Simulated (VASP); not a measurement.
Level of theory: RPBE GGA, VASP's PBE PAW potentials (set 64) (plane waves; VASP 6.6.1).

VASP ran on this input.

INCAR:
```
# general
SYSTEM  = Er
PREC    = Accurate
ENCUT   = 520   # plane-wave cut-off (eV)
LREAL   = .FALSE.   # projection in real space or not
LASPH   = .TRUE.   # aspherical one-centre terms
ICHARG  = 11

# electronic loop
EDIFF   = 1E-7
NELM    = 100
ALGO    = Normal
LMAXMIX = 6   # l cut-off of mixed one-centre charges

# smearing
ISMEAR  = 0
SIGMA   = 0.05

# functional
GGA     = RP

# output
LWAVE   = .FALSE.
LCHARG  = .FALSE.
LORBIT  = 11   # lm-projected
```

**POSCAR**
```
Er
11.2415450
  0.1615274775  -0.2797737566   0.0000000000
  0.1615274775   0.2797737566   0.0000000000
  0.0000000000   0.0000000000   0.4999999893
Er
2
direct
  0.3333330000   0.6666670000   0.2500000000
  0.6666670000   0.3333330000   0.7500000000
```

**KPOINTS**
```
k-points along high-symmetry lines
10
Line-mode
Reciprocal
  0.000000   0.000000   0.000000 ! GAMMA
  0.000000   0.500000   0.000000 ! M

  0.000000   0.500000   0.000000 ! M
 -0.333333   0.666667   0.000000 ! K

 -0.333333   0.666667   0.000000 ! K
  0.000000   0.000000   0.000000 ! GAMMA

  0.000000   0.000000   0.000000 ! GAMMA
  0.000000   0.000000   0.500000 ! A

  0.000000   0.000000   0.500000 ! A
  0.000000   0.500000   0.500000 ! L

  0.000000   0.500000   0.500000 ! L
 -0.333333   0.666667   0.500000 ! H

 -0.333333   0.666667   0.500000 ! H
  0.000000   0.000000   0.500000 ! A

  0.000000   0.500000   0.500000 ! L
  0.000000   0.500000   0.000000 ! M

 -0.333333   0.666667   0.500000 ! H
 -0.333333   0.666667   0.000000 ! K
```

POTCAR, in this order: Er_3 (PBE.64 set). Program: vasp_std. Read from the step before: CHGCAR.

Output

**OSZICAR**
```
       N       E                     dE             d eps       ncg     rms          rms(c)
DAV:   1     0.495289464209E+02    0.49529E+02   -0.87619E+03  3930   0.135E+03
DAV:   2    -0.567942303411E+01   -0.55208E+02   -0.53670E+02  3930   0.541E+02
DAV:   3    -0.846093305792E+01   -0.27815E+01   -0.25706E+01  4246   0.621E+01
DAV:   4    -0.859136298557E+01   -0.13043E+00   -0.12771E+00  4266   0.110E+01
DAV:   5    -0.859741380709E+01   -0.60508E-02   -0.60006E-02  4150   0.210E+00
DAV:   6    -0.859764628062E+01   -0.23247E-03   -0.23207E-03  3941   0.370E-01
DAV:   7    -0.859765668221E+01   -0.10402E-04   -0.10396E-04  4123   0.798E-02
DAV:   8    -0.859765746851E+01   -0.78631E-06   -0.78588E-06  3275   0.162E-02
DAV:   9    -0.859765753030E+01   -0.61786E-07   -0.61803E-07  2621   0.473E-03
   1 F= -.85976575E+01 E0= -.85953508E+01  d E =-.461338E-02
```

OUTCAR:
```
 val. band max:        2.9567623128   @ k =   0.0000   0.3333   0.0000

 cond. band min:       2.9749192033   @ k =   0.0000   0.2222   0.0000



 k-point     1 :       0.0000    0.0000    0.0000
  band No.  band energies     occupation
      1     -22.2180      2.00000
      2     -21.7923      2.00000
      3     -21.7923      2.00000
      4     -21.7033      2.00000
      5     -21.7033      2.00000
      6     -21.6599      2.00000
      7      -2.4962      2.00000
      8       0.7525      2.00000
      9       3.7855      0.00000
     10       4.8117      0.00000
     11       4.8131      0.00000
     12       5.2966      0.00000
     13       5.5304      0.00000

 k-point     2 :       0.0000    0.0556    0.0000
  band No.  band energies     occupation
      1     -22.2130      2.00000
      2     -21.8018      2.00000
      3     -21.7957      2.00000
      4     -21.7136      2.00000
      5     -21.7045      2.00000
      6     -21.6625      2.00000
      7      -2.4270      2.00000
      8       0.8206      2.00000
      9       3.7191      0.00000
     10       4.6096      0.00000
     11       4.8784      0.00000
     12       5.4183      0.00000
     13       5.6084      0.00000

 k-point     3 :       0.0000    0.1111    0.0000
  band No.  band energies     occupation
      1     -22.1983      2.00000
      2     -21.8294      2.00000
      3     -21.8054      2.00000
      4     -21.7429      2.00000
      5     -21.7081      2.00000
      6     -21.6701      2.00000
      7      -2.2230      2.00000
      8       1.0172      2.00000
      9       3.5351      0.00000
     10       4.2336      0.00000
     11       5.0775      0.00000
     12       5.1989      0.00000
     13       5.6992      0.00000

 k-point     4 :       0.0000    0.1667    0.0000
  band No.  band energies     occupation
      1     -22.1747      2.00000
      2     -21.8718      2.00000
      3     -21.8199      2.00000
      4     -21.7868      2.00000
...
```

The 4f electrons are frozen in the core of the lanthanide potential, so 4f levels and their magnetism are missing. Er is a metal: the "val. band max" and "cond. band min" lines only give levels next to the Fermi level at the k-points of this path, not the edges of a gap. The density is held fixed in this step, so its total energy and stress have no physical meaning.

The compound is Er in the hcp structure. It was relaxed first.
